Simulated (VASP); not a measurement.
# MgZrS2BrCl in VASP: notebook

The runs below take MgZrS2BrCl through single point, with PBE+D3(BJ).

Everything below comes from runs of VASP 6.6.1. Logs are shortened: lines on timing, memory, paths and dates and some standing lists are left out, and cuts for length are marked.

**1. The cell of the first run**

The cell holds a slab with vacuum, 6 atoms: a = 3.675 Å, b = 3.675 Å, c = 27.378 Å, α = 90.00°, β = 90.00°, γ = 120.00°.

**2. Single point, PBE+D3(BJ)**

INCAR

```
ALGO = Normal ; DIPOL = 0.5 0.5 0.501
EDIFF = 1E-7 ; EFIELD = -0.25
ENCUT = 520 ; GGA = PE
IDIPOL = 3 ; ISIF = 2
ISMEAR = -1 ; IVDW = 12
LASPH = T ; LCHARG = F
LDIPOL = T ; LREAL = F
LWAVE = F ; NBANDS = 29
NELM = 80 ; PREC = Accurate
SIGMA = 0.02585
```

KPOINTS

```
k-points
0
Gamma
  12 12 1
```

POSCAR

```
MgZrS2BrCl
1.0
    3.6749084249      0.0000000000      0.0000000000
   -1.8374542125      3.1825640526      0.0000000000
    0.0000000000      0.0000000000     27.3783996600
Br Mg Cl S Zr
1 1 1 2 1
Direct
    0.6666666667      0.3333333333      0.3287262993
    0.0000000000      0.0000000000      0.3861801792
    0.3333333333      0.6666666667      0.4356705249
    0.3333333333      0.6666666667      0.5657487236
    0.0000000000      0.0000000000      0.6712737007
    0.6666666667      0.3333333333      0.6184442988
```

Potentials or basis: VASP PAW PBE potentials, release 64 (Br, Mg, Cl, S, Zr_sv).

Run with:

```sh
$ cat potpaw_PBE.64/Br/POTCAR potpaw_PBE.64/Mg/POTCAR potpaw_PBE.64/Cl/POTCAR potpaw_PBE.64/S/POTCAR potpaw_PBE.64/Zr_sv/POTCAR > POTCAR
$ mpirun -np 1 vasp_std > vasp.out
```

OUTCAR:

```text
EDIFF = 1E-7
   ENCUT = 520
   GGA = PE
   ISIF = 2
   ISMEAR = -1
   IVDW = 12
   LASPH = T
   LREAL = F
   NELM = 80
   PREC = Accurate
 IVDW          = 12

 ion  position               nearest neighbor table
   1  0.667  0.333  0.329-   2 2.64   2 2.64   2 2.64
   2  0.000  0.000  0.386-   3 2.52   3 2.52   3 2.52   1 2.64   1 2.64   1 2.64
   3  0.333  0.667  0.436-   2 2.52   2 2.52   2 2.52
   4  0.333  0.667  0.566-   6 2.57   6 2.57   6 2.57
   5  0.000  0.000  0.671-   6 2.57   6 2.57   6 2.57
   6  0.667  0.333  0.618-   4 2.57   4 2.57   4 2.57   5 2.57   5 2.57   5 2.57

  LATTYP: Found a hexagonal cell.
 ALAT       =     3.6749084249
 C/A-ratio  =     7.4500903137

  Lattice vectors:

 A1 = (   3.6749084249,   0.0000000000,   0.0000000000)
 A2 = (  -1.8374542125,   3.1825640526,   0.0000000000)
 A3 = (   0.0000000000,   0.0000000000,  27.3783996600)

Analysis of symmetry for initial positions (statically):
=====================================================================
 Subroutine PRICEL returns:
 Original cell was already a primitive cell.

 Routine SETGRP: Setting up the symmetry group for a
 hexagonal supercell.

 Subroutine GETGRP returns: Found  6 space group operations
 (whereof  6 operations were pure point group operations)
 out of a pool of 24 trial point group operations.

The static configuration has the point symmetry C_3v.

Analysis of symmetry for dynamics (positions and initial velocities):
=====================================================================
 An external electric field (EFIELD) may reduce the allowed symmetry operations
 Subroutine PRICEL returns:
 Original cell was already a primitive cell.

 Routine SETGRP: Setting up the symmetry group for a
 hexagonal supercell.

 Subroutine GETGRP returns: Found  6 space group operations
 (whereof  6 operations were pure point group operations)
 out of a pool of 24 trial point group operations.

The dynamic configuration has the point symmetry C_3v.

 Subroutine INISYM returns: Found  6 space group operations
 (whereof  6 operations are pure point group operations),
 and found     1 'primitive' translations

----------------------------------------------------------------------------------------

                                     Primitive cell

  volume of cell :     320.2077

  direct lattice vectors                    reciprocal lattice vectors
     3.674908425  0.000000000  0.000000000     0.272115624  0.157106029  0.000000000
    -1.837454212  3.182564053  0.000000000     0.000000000  0.314212058  0.000000000
     0.000000000  0.000000000 27.378399660     0.000000000  0.000000000  0.036525144

  length of vectors
     3.674908425  3.674908425 27.378399660     0.314212058  0.314212058  0.036525144

  position of ions in fractional coordinates (direct lattice)
     0.666666667  0.333333333  0.328726299
     0.000000000  0.000000000  0.386180179
     0.333333333  0.666666667  0.435670525
     0.333333333  0.666666667  0.565748724
     0.000000000  0.000000000  0.671273701
     0.666666667  0.333333333  0.618444299

  ion indices of the primitive-cell ions
   primitive index   ion index
                 1           1
                 2           2
                 3           3
                 4           4
                 5           5
                 6           6

----------------------------------------------------------------------------------------

 KPOINTS: k-points

Automatic generation of k-mesh.
 Grid dimensions read from file:
 generate k-points for:   12   12    1

 Generating k-lattice:

  Cartesian coordinates                     Fractional coordinates (reciprocal lattice)
     0.022676302  0.013092169  0.000000000     0.083333333  0.000000000  0.000000000
     0.000000000  0.026184338  0.000000000     0.000000000  0.083333333  0.000000000
     0.000000000  0.000000000  0.036525144     0.000000000  0.000000000  1.000000000

  Length of vectors
     0.026184338  0.026184338  0.036525144

  Shift w.r.t. Gamma in fractional coordinates (k-lattice)
     0.000000000  0.000000000  0.000000000

 Subroutine IBZKPT returns following result:
 ===========================================

 Found     19 irreducible k-points:

 Following reciprocal coordinates:
            Coordinates               Weight
  0.000000  0.000000  0.000000      1.000000
  0.083333  0.000000  0.000000      6.000000
  0.166667  0.000000  0.000000      6.000000
  0.250000  0.000000  0.000000      6.000000
  0.333333  0.000000  0.000000      6.000000
  0.416667  0.000000  0.000000      6.000000
[... 11 lines left out ...]
  0.333333  0.250000  0.000000     12.000000
  0.333333  0.333333  0.000000      2.000000
   k-points           NKPTS =     19   k-points in BZ     NKDIM =     19   number of bands    NBANDS=     29
   number of dos      NEDOS =    301   number of ions     NIONS =      6
   total plane-waves  NPLWV = 164640
   dimension x,y,z NGX =    28 NGY =   28 NGZ =  210
   dimension x,y,z NGXF=    56 NGYF=   56 NGZF=  420
   ions per type =               1   1   1   2   1
   NGX,Y,Z   is equivalent  to a cutoff of  12.67, 12.67, 12.75 a.u.
   NGXF,Y,Z  is equivalent  to a cutoff of  25.33, 25.33, 25.50 a.u.
 SYSTEM =  unknown system
   PREC   = accura    normal or accurate (medium, high low for compatibility)
   ISTART =      0    job   : 0-new  1-cont  2-samecut
   ICHARG =      2    charge: 1-file 2-atom 10-const
   ISPIN  =      1    spin polarized calculation?
   LNONCOLLINEAR =      F non collinear calculations
   LSORBIT =      F    spin-orbit coupling
   LASPH  =      T    aspherical Exc in radial PAW
   ENCUT  =  520.0 eV  38.22 Ry    6.18 a.u.   6.83  6.83 50.91*2*pi/ulx,y,z
   NELM   =     80;   NELMIN=  2; NELMDL= -5     # of ELM steps
   EDIFF  = 0.1E-06   stopping-criterion for ELM
   LREAL  =      F    real-space projection
   EDIFFG = 0.1E-05   stopping-criterion for IOM
   NSW    =      0    number of steps for IOM
   IBRION =     -1    ionic relax: 0-MD 1-quasi-New 2-CG
   NFREE  =      0    steps in history (QN), initial steepest desc. (CG)
   ISIF   =      2    stress and relaxation
   ISYM   =      2    0-nonsym 1-usesym 2-fastsym
   POTIM  = 0.5000    time-step for ionic-motion
   TEBEG  =    0.0;   TEEND  =   0.0 temperature during run
   PSTRESS=    0.0 pullay stress
   NELECT =      40.0000    total number of electrons
   NUPDOWN=      -1.0000    fix difference up-down
   EMIN   =  10.00;   EMAX   =-10.00  energy-range for DOS
   EFERMI =   0.00;   METHOD = LEGACY
   ISMEAR =    -1;   SIGMA  =   0.03  broadening in eV -4-tet -1-fermi 0-gaus
   EFERMI_NEDOS =   21; number of points for ismear=-14 and -15
   IALGO  =     38    algorithm
   IMIX   =      4    mixing-type and parameters
     AMIX     =   0.40;   BMIX     =  1.00
     AMIX_MAG =   1.60;   BMIX_MAG =  1.00
  volume/ion in A,a.u.               =      53.37       360.14
  Fermi-wavevector in a.u.,A,eV,Ry     =   0.818372  1.546499  9.112274  0.669733
  Thomas-Fermi vector in A             =   1.928987
   LORBIT       =      0    0 simple, 1 ext, 2 COOP (PROOUT), +10 PAW based schemes
   GGA     = PE    functional components
   LHFCALC =     F    Hartree Fock is set to
   AEXX    =    0.0000 exact exchange contribution
   IVDW    =    12    specifies the selected vdW correction
   LEPSILON=     F    determine dielectric tensor
   LRPA    =     F    only Hartree local field effects (RPA)
 non-spin polarized calculation
  energy-cutoff  :      520.00
  volume of cell :      320.21
 maximum number of plane-waves:      8674
 NGX is ok and might be reduce to    28
   NGX = 13   NGY = 13   NGZ =101

 dipolmoment           0.000000      0.000000      0.000042 electrons x Angstroem

 number of electron      40.0000000 magnetization

 dipolmoment           0.000000      0.000000     -0.140704 electrons x Angstroem

 Free energy of the ion-electron system (eV)
  ---------------------------------------------------
  ext. energy  EPLUGINS =         0.00000000
  ---------------------------------------------------
  free energy    TOTEN  =       -31.41553691 eV

  energy without entropy =      -31.41553691  energy(sigma->0) =      -31.41553691

 E-fermi :  -1.4673     XC(G=0):  -4.3448

 val. band max:       -2.0534236936   @ k =   0.0000   0.0000   0.0000
 cond. band min:      -0.8563860787   @ k =   0.5000   0.0000   0.0000
 fundamental gap:      1.1970376150
 Fermi energy:        -1.4672592593

 k-point     1 :       0.0000    0.0000    0.0000
  band No.  band energies     occupation
      1     -50.9096      2.00000
      2     -28.9714      2.00000
      3     -28.8174      2.00000
      4     -28.8174      2.00000
      5     -17.6378      2.00000
      6     -16.9016      2.00000
[... 21 lines left out ...]
     28       3.2175      0.00000
     29       3.6862      0.00000

 k-point     2 :       0.0833    0.0000    0.0000
  band No.  band energies     occupation
      1     -50.9084      2.00000
      2     -28.9677      2.00000
      3     -28.8350      2.00000
      4     -28.8212      2.00000
      5     -17.6048      2.00000
      6     -16.8757      2.00000
[... 21 lines left out ...]
     28       3.2102      0.00000
     29       3.8018      0.00000

 k-point     3 :       0.1667    0.0000    0.0000
  band No.  band energies     occupation
      1     -50.9050      2.00000
      2     -28.9575      2.00000
      3     -28.8827      2.00000
      4     -28.8314      2.00000
      5     -17.5127      2.00000
      6     -16.8032      2.00000
[... 21 lines left out ...]
     28       3.6956      0.00000
     29       4.1121      0.00000

 k-point     4 :       0.2500    0.0000    0.0000
  band No.  band energies     occupation
      1     -50.9004      2.00000
      2     -28.9510      2.00000
      3     -28.9394      2.00000
      4     -28.8455      2.00000
      5     -17.3818      2.00000
      6     -16.6997      2.00000
[... 21 lines left out ...]
     28       3.8805      0.00000
     29       4.4079      0.00000

 k-point     5 :       0.3333    0.0000    0.0000
  band No.  band energies     occupation
      1     -50.8958      2.00000
      2     -29.0113      2.00000
      3     -28.9283      2.00000
      4     -28.8594      2.00000
      5     -17.2445      2.00000
      6     -16.5903      2.00000
[... 21 lines left out ...]
     28       4.2003      0.00000
     29       4.4806      0.00000
[... 350 lines left out ...]
     28       4.5184      0.00000
     29       5.2912      0.00000

 k-point    17 :       0.2500    0.2500    0.0000
  band No.  band energies     occupation
      1     -50.8912      2.00000
      2     -29.0239      2.00000
      3     -28.9266      2.00000
      4     -28.9123      2.00000
      5     -17.1062      2.00000
      6     -16.4714      2.00000
[... 21 lines left out ...]
     28       4.8655      0.00000
     29       5.3968      0.00000

 k-point    18 :       0.3333    0.2500    0.0000
  band No.  band energies     occupation
      1     -50.8895      2.00000
      2     -29.0257      2.00000
      3     -28.9508      2.00000
      4     -28.9095      2.00000
      5     -17.0544      2.00000
      6     -16.4256      2.00000
[... 21 lines left out ...]
     28       4.7946      0.00000
     29       5.7266      0.00000

 k-point    19 :       0.3333    0.3333    0.0000
  band No.  band energies     occupation
      1     -50.8889      2.00000
      2     -28.9937      2.00000
      3     -28.9932      2.00000
      4     -28.9078      2.00000
      5     -17.0361      2.00000
      6     -16.4080      2.00000
[... 21 lines left out ...]
     28       4.7587      0.00000
     29       6.1242      0.00000

------------------------ aborting loop because EDIFF is reached ----------------------------------------

 vacuum level on the upper side and lower side of the slab       (xc-potential included)         2.183        -2.402

 Edisp (eV)   -1.44379

 E8    (eV) :    -0.6134

  FORCE on cell =-STRESS in cart. coord.  units (eV):
  Direction    XX          YY          ZZ          XY          YZ          ZX
  --------------------------------------------------------------------------------------
  -------------------------------------------------------------------------------------
  Total      -0.12319    -0.12319    -0.08340     0.00000     0.00000     0.00000
  in kB      -0.61637    -0.61637    -0.41729     0.00000     0.00000     0.00000
  external pressure =       -0.55 kB  Pullay stress =        0.00 kB

 VOLUME and BASIS-vectors are now :
 -----------------------------------------------------------------------------
  energy-cutoff  :      520.00
  volume of cell :      320.21
      direct lattice vectors                 reciprocal lattice vectors
     3.674908425  0.000000000  0.000000000     0.272115624  0.157106029  0.000000000
    -1.837454212  3.182564053  0.000000000     0.000000000  0.314212058  0.000000000
     0.000000000  0.000000000 27.378399660     0.000000000  0.000000000  0.036525144

 POSITION                                       TOTAL-FORCE (eV/Angst)
 -----------------------------------------------------------------------------------
      1.83745      1.06085      9.00000         0.000000      0.000000     -0.039945
      0.00000      0.00000     10.57300         0.000000      0.000000      0.120241
     -0.00000      2.12171     11.92796        -0.000000      0.000000     -0.083428
     -0.00000      2.12171     15.48929        -0.000000      0.000000     -0.056382
      0.00000      0.00000     18.37840         0.000000      0.000000     -0.041178
      1.83745      1.06085     16.93202        -0.000000      0.000000      0.100692
 -----------------------------------------------------------------------------------
    total drift:                               -0.000000      0.000000      0.000103

  FREE ENERGIE OF THE ION-ELECTRON SYSTEM (eV)
  ---------------------------------------------------
  free  energy   TOTEN  =       -32.8593309897 eV

  energy  without entropy=      -32.8593309897  energy(sigma->0) =      -32.85933099

 vacuum level on the upper side and lower side of the slab         6.271         1.727
```

It took 14 min on 1 thread of Intel Xeon Platinum 8375C at 2.90GHz (Ice Lake), shared host; peak memory 0.54 GiB.

Results:

- Free energy: -32.8593 eV
- Largest force: 0.120 eV/Å
- Band gap on the k mesh: 1.20 eV (least direct gap 1.70 eV)
- Dispersion energy per atom: -0.241 eV

Forces in eV/Å, atoms in the order of the input:
```
Br   0.000  0.000 -0.040
Mg   0.000  0.000  0.120
Cl   0.000  0.000 -0.083
S    0.000  0.000 -0.056
S    0.000  0.000 -0.041
Zr   0.000  0.000  0.101
```

Levels at points of the mesh, in eV from the valence-band top:
| k point | band 18 | band 19 | band 20 | band 21 | band 22 | band 23 |
| --- | --- | --- | --- | --- | --- | --- |
| (0.00, 0.00, 0.00) | -0.74 | 0.00 | 0.00 | 1.70 | 1.70 | 2.66 |
| (0.50, 0.00, 0.00) | -1.98 | -1.10 | -0.93 | 1.20 | 3.40 | 3.69 |

**3. Single point, PBE+D3(BJ)**

This run uses another cell than the first one.

INCAR

```
ALGO = Normal
DIPOL = 0.5 0.5 0.496
EDIFF = 1E-6
ENCUT = 520
GGA = PE
IDIPOL = 3
ISIF = 2
ISMEAR = -1
IVDW = 12
LASPH = T
LCHARG = T
LDIPOL = T
LELF = T
LREAL = F
LVACPOTAV = T
LVHAR = T
LWAVE = F
NBANDS = 29
NELM = 80
PREC = Accurate
SIGMA = 0.05
```

KPOINTS is that of step 2.

POSCAR

```
MgZrS2BrCl
1.0
    3.6749084249      0.0000000000      0.0000000000
   -1.8374542125      3.1825640526      0.0000000000
    0.0000000000      0.0000000000     48.0088825314
Br Mg Cl S Zr
1 1 1 2 1
Direct
    0.6666666667      0.3333333333      0.3980321807
    0.0000000000      0.0000000000      0.4307968526
    0.3333333333      0.6666666667      0.4590200979
    0.3333333333      0.6666666667      0.5332008061
    0.0000000000      0.0000000000      0.5933793574
    0.6666666667      0.3333333333      0.5632519226
```

Potentials or basis: VASP PAW PBE potentials, release 64 (Br, Mg, Cl, S, Zr_sv).

Run with:

```sh
$ cat potpaw_PBE.64/Br/POTCAR potpaw_PBE.64/Mg/POTCAR potpaw_PBE.64/Cl/POTCAR potpaw_PBE.64/S/POTCAR potpaw_PBE.64/Zr_sv/POTCAR > POTCAR
$ mpirun -np 1 vasp_std > vasp.out
```

Wall time 22 min (1 thread of Intel Xeon Platinum 8375C at 2.90GHz (Ice Lake), shared host); peak memory 0.82 GiB.

The run converged. Its results:

```yaml
Free_energy: -32.8401 eV
Largest_force: 0.021 eV/Å
Band_gap_on_the_k_mesh: 1.20 eV (least direct gap 1.70 eV)
Dispersion_energy_per_atom: -0.240 eV
Ionisation_potential_of_the_upper_face: 6.46 eV
```

Forces on the atoms (eV/Å):
```
Br   0.000  0.000  0.021
Mg   0.000  0.000 -0.008
Cl   0.000  0.000 -0.012
S    0.000  0.000 -0.009
S    0.000  0.000  0.008
Zr   0.000  0.000  0.000
```

Levels at points of the mesh, in eV from the valence-band top:
| k point | band 18 | band 19 | band 20 | band 21 | band 22 | band 23 |
| --- | --- | --- | --- | --- | --- | --- |
| (0.00, 0.00, 0.00) | -0.72 | 0.00 | 0.00 | 1.70 | 1.70 | 2.66 |
| (0.50, 0.00, 0.00) | -1.39 | -1.09 | -0.93 | 1.20 | 3.40 | 3.69 |
